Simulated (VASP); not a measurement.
A 62-atom supercell of GaP (zinc blende) holds Ga vacancy with a neighbouring P vacancy in charge state +1. It is relaxed twice with PBE, with the total moment held at 1 and at 3 μB. The energies are then computed at these fixed geometries, without further relaxation, with HSE06 screened hybrid, VASP's PBE PAW potentials (set 64) (plane waves; VASP). Run with PREC = Normal, LREAL = Auto, ISYM = 0, NELECT = 247.0, EDIFF = 1E-5, 400 eV cut-off, 1×1×1 Γ-centred mesh, Gaussian smearing of 0.050 eV, potentials Ga P.

The cell is charged, with a uniform compensating background. The supercell is sampled at Γ alone, which is coarse: total energies, pressure and levels can be off, energies of defects by several tenths of an eV.

Q: Which spin state lies lower, and by how much?

A: The state with 3 μB lies lower, by 0.05 eV. That is within the error of the method and of the Γ-only sampling, so the order of the two states isn't settled.

The cell is a supercell with a defect, built from GaP (zinc blende). The cell's shape and the atoms' positions come from PBE relaxations.
